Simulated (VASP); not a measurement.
```xyz
2
Lattice="0.0000 1.7791 1.7687 1.7595 0.0000 1.7687 1.7595 1.7791 0.0000" Properties=species:S:1:pos:R:3 pbc="T T T"
C      0.0000     0.0000     0.0000
C      0.9270     0.8895     0.8843
```

The base run (VASP): PBE GGA, plane waves, VASP's PBE PAW potentials (set 64). Settings: 520 eV cut-off, 11×11×11 Γ-centred mesh, Gaussian smearing of 0.050 eV, potentials C, PREC = Accurate, LREAL = .FALSE., LASPH = .TRUE., ADDGRID not set.

One setting is varied; ΔE counts from the base run. The base run took about 40 core-seconds. Times come from single runs on busy shared machines, so they are rough: good to a factor of about 2.

Pressures at a finite cut-off, here 520 eV, hold a Pulay part, which wasn't tested here.

```tsv
setting	cost over the base run	electronic steps	ΔE (meV/atom)	pressure (GPa)
PREC = Normal	about 1/2	11	0.0	14.48
PREC = Low	about 1/2	11	-0.3	14.52
ADDGRID = .TRUE.	within a factor of 2	11	0.0	14.47
PREC = Single	within a factor of 2	11	0.0	14.47
base run	reference	11	0.0	14.47
LASPH = .FALSE.	within a factor of 2	11	0.0	14.47
LREAL = Auto	within a factor of 2	11	-0.4	14.48
```

Left out are runs that failed, have no time on record or changed the cell.

The compound is C in the diamond structure. The cell was not relaxed at this level, it is distorted from the ideal structure.
